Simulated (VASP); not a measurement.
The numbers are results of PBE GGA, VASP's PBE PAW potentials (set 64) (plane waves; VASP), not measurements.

The input files of a VASP run:

File KPOINTS:
```
Automatic
0
Gamma
 9 9 7
```

**POSCAR**
```
PtTe2
1.0
  1.9693121676  -3.4109457166   0.0000000000
  1.9693121676   3.4109457166   0.0000000000
  0.0000000000   0.0000000000   4.6872961832
Te Pt
2 1
direct
  0.3333330000   0.6666670000   0.2831345167
  0.6666670000   0.3333330000   0.7168654833
  0.0000000000   0.0000000000   0.0000000000
```

INCAR:
```
# general
SYSTEM =PtTe2
PREC   =Accurate
ENCUT  =500   # plane-wave cut-off (eV)
LREAL  =F   # projection in real space or not
LASPH  =T   # aspherical one-centre terms

# electronic loop
EDIFF  =1E-6
NELM   =100   # most electronic steps
ALGO   =Normal
LMAXMIX=6   # l cut-off of mixed one-centre charges

# smearing
ISMEAR =1   # Methfessel-Paxton
SIGMA  =0.1   # width (eV)

# functional
GGA    =PE   # PBE

# ions
IBRION =2   # conjugate gradients
NSW    =40
ISIF   =3   # ions, shape and volume
EDIFFG =-0.02   # ionic stop
PSTRESS=300   # kbar

# output
LWAVE  =F
LCHARG =F
```

POTCAR, in this order: Te Pt (PBE.64 set). Program: vasp_std.

The run wrote:

**OSZICAR**
```
...
DAV:   9    -0.128820805527E+02    0.79413E-03   -0.93111E-03  2476   0.820E-01    0.238E-01
DAV:  10    -0.128821204578E+02   -0.39905E-04   -0.79087E-04  2470   0.218E-01    0.980E-02
DAV:  11    -0.128821305427E+02   -0.10085E-04   -0.72055E-05  2455   0.732E-02    0.494E-02
DAV:  12    -0.128821303915E+02    0.15119E-06   -0.16736E-05  2301   0.374E-02    0.315E-02
DAV:  13    -0.128821283961E+02    0.19954E-05   -0.55440E-06  2341   0.196E-02    0.748E-03
DAV:  14    -0.128821284450E+02   -0.48955E-07   -0.44715E-07  1133   0.505E-03
   1 F= -.10910796E+01 E0= -.10912427E+01  d E =-.109108E+01
       N       E                     dE             d eps       ncg     rms          rms(c)
DAV:   1    -0.148637664627E+02   -0.19816E+01   -0.98168E+01  2336   0.930E+01    0.228E+01
DAV:   2    -0.104660816037E+02    0.43977E+01   -0.22408E+01  2133   0.433E+01    0.739E+00
DAV:   3    -0.997977185579E+01    0.48631E+00   -0.13306E+00  2196   0.120E+01    0.229E+00
DAV:   4    -0.984394257024E+01    0.13583E+00   -0.32623E-01  2399   0.332E+00    0.146E+00
DAV:   5    -0.982419437984E+01    0.19748E-01   -0.39692E-02  2511   0.161E+00    0.127E+00
DAV:   6    -0.982218995618E+01    0.20044E-02   -0.17239E-02  2266   0.706E-01    0.474E-01
DAV:   7    -0.982231096489E+01   -0.12101E-03   -0.13298E-03  2294   0.319E-01    0.300E-01
DAV:   8    -0.982232832868E+01   -0.17364E-04   -0.13868E-04  2581   0.878E-02    0.248E-02
DAV:   9    -0.982232213941E+01    0.61893E-05   -0.15297E-05  2329   0.323E-02    0.553E-03
DAV:  10    -0.982232165034E+01    0.48907E-06   -0.62720E-07  1266   0.683E-03
   2 F= -.12279702E+00 E0= -.12301905E+00  d E =0.968283E+00
       N       E                     dE             d eps       ncg     rms          rms(c)
DAV:   1    -0.154857951456E+02   -0.56635E+01   -0.58945E+01  2322   0.686E+01    0.126E+01
DAV:   2    -0.128079092453E+02    0.26779E+01   -0.11749E+01  2133   0.392E+01    0.910E+00
DAV:   3    -0.125735854981E+02    0.23432E+00   -0.78326E-01  2203   0.847E+00    0.531E+00
DAV:   4    -0.124888109549E+02    0.84775E-01   -0.12741E-01  2280   0.209E+00    0.295E+00
DAV:   5    -0.124619542531E+02    0.26857E-01   -0.87748E-02  2350   0.169E+00    0.183E+00
DAV:   6    -0.124619508247E+02    0.34284E-05   -0.88233E-03  2252   0.874E-01    0.921E-01
DAV:   7    -0.124618294973E+02    0.12133E-03   -0.76513E-04  2532   0.278E-01    0.403E-01
DAV:   8    -0.124617124006E+02    0.11710E-03   -0.31544E-04  2140   0.998E-02    0.191E-01
DAV:   9    -0.124617126643E+02   -0.26368E-06   -0.67807E-06  2399   0.187E-02
   3 F= -.11851042E+01 E0= -.11850605E+01  d E =-.940245E-01
       N       E                     dE             d eps       ncg     rms          rms(c)
DAV:   1    -0.124393554443E+02    0.22357E-01   -0.11394E-02  2280   0.977E-01    0.166E-01
DAV:   2    -0.124388414304E+02    0.51401E-03   -0.29488E-03  2189   0.553E-01    0.113E-01
DAV:   3    -0.124387742926E+02    0.67138E-04   -0.19756E-04  2182   0.144E-01    0.409E-02
DAV:   4    -0.124387582408E+02    0.16052E-04   -0.51954E-05  2238   0.395E-02    0.215E-02
DAV:   5    -0.124387571264E+02    0.11144E-05   -0.10069E-05  2392   0.241E-02    0.244E-02
DAV:   6    -0.124387577544E+02   -0.62803E-06   -0.12487E-06  1119   0.979E-03
   4 F= -.11854030E+01 E0= -.11853498E+01  d E =-.943233E-01
       N       E                     dE             d eps       ncg     rms          rms(c)
DAV:   1    -0.124283088646E+02    0.10448E-01   -0.23187E-03  2280   0.436E-01    0.767E-02
DAV:   2    -0.124282018286E+02    0.10704E-03   -0.64098E-04  2196   0.257E-01    0.468E-02
DAV:   3    -0.124281882152E+02    0.13613E-04   -0.44585E-05  2182   0.686E-02    0.177E-02
DAV:   4    -0.124281858017E+02    0.24135E-05   -0.92233E-06  2266   0.170E-02    0.723E-03
DAV:   5    -0.124281858385E+02   -0.36815E-07   -0.21428E-06  1106   0.114E-02
   5 F= -.11854148E+01 E0= -.11853571E+01  d E =-.943351E-01
       N       E                     dE             d eps       ncg     rms          rms(c)
DAV:   1    -0.123901943208E+02    0.37991E-01   -0.69147E-01  2238   0.585E+00    0.765E-01
DAV:   2    -0.123865435620E+02    0.36508E-02   -0.39411E-02  2231   0.183E+00    0.372E-01
DAV:   3    -0.123857619642E+02    0.78160E-03   -0.21677E-03  2560   0.456E-01    0.144E-01
DAV:   4    -0.123854810238E+02    0.28094E-03   -0.11792E-03  2399   0.222E-01    0.990E-02
DAV:   5    -0.123854793278E+02    0.16960E-05   -0.69246E-05  2511   0.690E-02    0.101E-01
DAV:   6    -0.123854795085E+02   -0.18074E-06   -0.37956E-06  2270   0.162E-02
   6 F= -.11957903E+01 E0= -.11956356E+01  d E =-.103755E-01
       N       E                     dE             d eps       ncg     rms          rms(c)
DAV:   1    -0.123743754021E+02    0.11104E-01   -0.32840E-02  2266   0.127E+00    0.162E-01
DAV:   2    -0.123742062645E+02    0.16914E-03   -0.19179E-03  2217   0.403E-01    0.841E-02
DAV:   3    -0.123741691621E+02    0.37102E-04   -0.10517E-04  2595   0.101E-01    0.320E-02
DAV:   4    -0.123741561905E+02    0.12972E-04   -0.53704E-05  2336   0.472E-02    0.210E-02
DAV:   5    -0.123741561473E+02    0.43226E-07   -0.35401E-06  2315   0.157E-02
   7 F= -.11961154E+01 E0= -.11959673E+01  d E =-.107007E-01
       N       E                     dE             d eps       ncg     rms          rms(c)
DAV:   1    -0.123975893825E+02   -0.23433E-01   -0.42928E-02  2329   0.159E+00    0.211E-01
DAV:   2    -0.123969820807E+02    0.60730E-03   -0.21288E-03  2413   0.430E-01    0.886E-02
DAV:   3    -0.123968573212E+02    0.12476E-03   -0.28392E-04  2413   0.151E-01    0.619E-02
DAV:   4    -0.123968262044E+02    0.31117E-04   -0.81773E-05  2462   0.681E-02    0.222E-02
DAV:   5    -0.123968226883E+02    0.35161E-05   -0.77165E-06  2364   0.211E-02    0.175E-02
DAV:   6    -0.123968223706E+02    0.31773E-06   -0.15020E-06  1091   0.977E-03
   8 F= -.11965242E+01 E0= -.11963852E+01  d E =-.408750E-03
       N       E                     dE             d eps       ncg     rms          rms(c)
DAV:   1    -0.124003868213E+02   -0.35641E-02   -0.10842E-03  2350   0.252E-01    0.351E-02
DAV:   2    -0.124003709831E+02    0.15838E-04   -0.54959E-05  2406   0.687E-02    0.146E-02
DAV:   3    -0.124003675912E+02    0.33919E-05   -0.74537E-06  2406   0.246E-02    0.885E-03
DAV:   4    -0.124003665454E+02    0.10458E-05   -0.19059E-06  1149   0.108E-02    0.364E-03
DAV:   5    -0.124003663036E+02    0.24183E-06   -0.35664E-07  1056   0.451E-03
   9 F= -.11965289E+01 E0= -.11963923E+01  d E =-.413479E-03
       N       E                     dE             d eps       ncg     rms          rms(c)
DAV:   1    -0.123943770739E+02    0.59895E-02   -0.70740E-03  2161   0.628E-01    0.771E-02
DAV:   2    -0.123942511969E+02    0.12588E-03   -0.67054E-04  2406   0.247E-01    0.498E-02
DAV:   3    -0.123942314414E+02    0.19755E-04   -0.65586E-05  2322   0.778E-02    0.193E-02
DAV:   4    -0.123942257987E+02    0.56428E-05   -0.19188E-05  2469   0.297E-02    0.962E-03
DAV:   5    -0.123942256904E+02    0.10821E-06   -0.19057E-06  1256   0.122E-02
  10 F= -.11967467E+01 E0= -.11966127E+01  d E =-.217742E-03
       N       E                     dE             d eps       ncg     rms          rms(c)
DAV:   1    -0.123793606226E+02    0.14865E-01   -0.45145E-02  2189   0.159E+00    0.192E-01
DAV:   2    -0.123785489958E+02    0.81163E-03   -0.43352E-03  2420   0.627E-01    0.131E-01
DAV:   3    -0.123784204579E+02    0.12854E-03   -0.42060E-04  2322   0.197E-01    0.479E-02
DAV:   4    -0.123783804739E+02    0.39984E-04   -0.12434E-04  2469   0.756E-02    0.257E-02
DAV:   5    -0.123783786878E+02    0.17861E-05   -0.13018E-05  2525   0.308E-02    0.250E-02
DAV:   6    -0.123783787247E+02   -0.36868E-07   -0.95710E-07  1112   0.745E-03
  11 F= -.11969751E+01 E0= -.11968570E+01  d E =-.446217E-03
```

OUTCAR:
```
------------------------ aborting loop because EDIFF is reached ----------------------------------------
  FORCE on cell =-STRESS in cart. coord.  units (eV):
  Direction    XX          YY          ZZ          XY          YZ          ZX
  --------------------------------------------------------------------------------------
  Total       11.1654625     11.1654027     11.1550915      0.0000000      0.0000000     -0.0000000
  in kB      299.5722964    299.5706916    299.2940388      0.0000000      0.0000000     -0.0000000
  external PRESSURE =      -0.5209911 kB  Pullay stress =     300.0000000 kB
  volume of cell :       59.72
      direct lattice vectors                 reciprocal lattice vectors
     1.948293332 -3.374534000 -0.000000000     0.256634867 -0.148168606  0.000000000
     1.948293332  3.374534000  0.000000000     0.256634867  0.148168606 -0.000000000
     0.000000000  0.000000000  4.541376441     0.000000000 -0.000000000  0.220197557
  FREE ENERGIE OF THE ION-ELECTRON SYSTEM (eV)
  ---------------------------------------------------
  free  energy   TOTEN  =       -12.3783787247 eV

  energy  without entropy=      -12.3780243206  energy(sigma->0) =      -12.37826059
  enthalpy is  TOTEN    =        -1.1969751427 eV   P V=       11.1814035819

 reached required accuracy - stopping structural energy minimisation
```
(Selected blocks of OUTCAR.)

CONTCAR:
```
PtTe2
   1.00000000000000
     1.9482933323296692   -3.3745340004776789   -0.0000000000000000
     1.9482933323296692    3.3745340004776789    0.0000000000000000
     0.0000000000000000    0.0000000000000000    4.5413764412520443
  Te              Pt
     2     1
Direct
     0.3333330000000032    0.6666669999999968    0.2866177303581640
     0.6666669999999968    0.3333330000000032    0.7133822696418359
     0.0000000000000000    0.0000000000000000    0.0000000000000000
```

OUTCAR:
```
 val. band max:       11.9965942780   @ k =   0.0000   0.1111   0.1429

 cond. band min:      12.0279689329   @ k =   0.4444   0.1111   0.0000


 Fermi energy:        12.0003317190

 k-point     1 :       0.0000    0.0000    0.0000
  band No.  band energies     occupation
      1      -3.9133      2.00000
      2       1.7914      2.00000
      3       3.9904      2.00000
      4       5.2049      2.00000
      5       5.2049      2.00000
      6       7.5577      2.00000
      7       7.5577      2.00000
      8       8.9081      2.00000
      9      11.3172      2.00000
     10      11.3172      2.00000
     11      12.1458     -0.05926
     12      12.1458     -0.05923
     13      13.0484     -0.00000
     14      14.9147      0.00000
     15      17.1145      0.00000

 k-point     2 :       0.1111    0.0000    0.0000
  band No.  band energies     occupation
      1      -3.7546      2.00000
      2       1.5462      2.00000
      3       4.1700      2.00000
      4       5.2908      2.00000
      5       5.4715      2.00000
      6       7.4413      2.00000
      7       7.4867      2.00000
      8       8.6511      2.00000
      9      10.0906      2.00000
     10      10.4867      2.00000
     11      11.7239      2.00066
     12      13.0486     -0.00000
     13      14.4442      0.00000
     14      14.9367      0.00000
     15      17.1872      0.00000

 k-point     3 :       0.2222    0.0000    0.0000
  band No.  band energies     occupation
      1      -3.2908      2.00000
      2       0.9828      2.00000
      3       4.6865      2.00000
      4       5.5344      2.00000
      5       5.8428      2.00000
      6       7.0048      2.00000
      7       7.3183      2.00000
      8       7.9580      2.00000
      9       9.2569      2.00000
     10       9.4760      2.00000
     11      10.8748      2.00000
     12      14.2143      0.00000
     13      14.4010      0.00000
     14      15.7299      0.00000
     15      17.1074      0.00000
...
```

Energy and stress use the plane-wave basis of the starting cell. Unless said otherwise, spin-orbit coupling is left out, though it shifts the bands of the heavy elements here.

The compound is PtTe2 in the 1T layered structure. This run relaxes it under an external pressure of 30 GPa. Symmetry was kept, so distortions that lower it aren't found.
